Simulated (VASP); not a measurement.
```yaml
crystal:
  lattice:
    - [3.83393, 0.00000, 0.00000]
    - [0.00000, 3.83393, 0.00000]
    - [0.00000, 0.00000, 3.83393]
  atoms:
    - { symbol: Tl, position: [0.00000, 0.00000, 0.00000] }
    - { symbol: Cl, position: [0.50000, 0.50000, 0.50000] }
```

Method: r2SCAN meta-GGA with spin-orbit coupling, VASP's PBE PAW potentials (set 64) (plane waves; VASP 6.6.1). Numerical set-up: 400 eV cut-off, 6×6×6 Γ-centred mesh, Gaussian smearing of 0.050 eV, potentials Tl_d Cl.

### Question
Give the energies of bands 13 to 26 at the high-symmetry points, in eV from the valence-band maximum.

### Answer

| band | Γ | X | M | R |
|---|---|---|---|---|
| 13 | -4.50 | -5.49 | -3.31 | -2.15 |
| 14 | -4.50 | -5.49 | -3.31 | -2.15 |
| 15 | -1.74 | -1.24 | -3.11 | -2.11 |
| 16 | -1.74 | -1.24 | -3.11 | -2.11 |
| 17 | -1.56 | -1.14 | -3.05 | -2.10 |
| 18 | -1.56 | -1.14 | -3.05 | -2.10 |
| 19 | -1.56 | 0.00 | -1.15 | -2.10 |
| 20 | -1.56 | 0.00 | -1.15 | -2.10 |
| 21 | 6.93 | 2.38 | 4.71 | 2.08 |
| 22 | 6.93 | 2.38 | 4.71 | 2.08 |
| 23 | 8.38 | 6.50 | 5.66 | 3.27 |
| 24 | 8.38 | 6.50 | 5.66 | 3.27 |
| 25 | 8.38 | 7.54 | 9.04 | 3.27 |
| 26 | 8.38 | 7.54 | 9.04 | 3.27 |

The gap is indirect, 2.08 eV, from the valence maximum at X to the conduction minimum at R.

The compound is TlCl in the CsCl type structure. It was relaxed first.
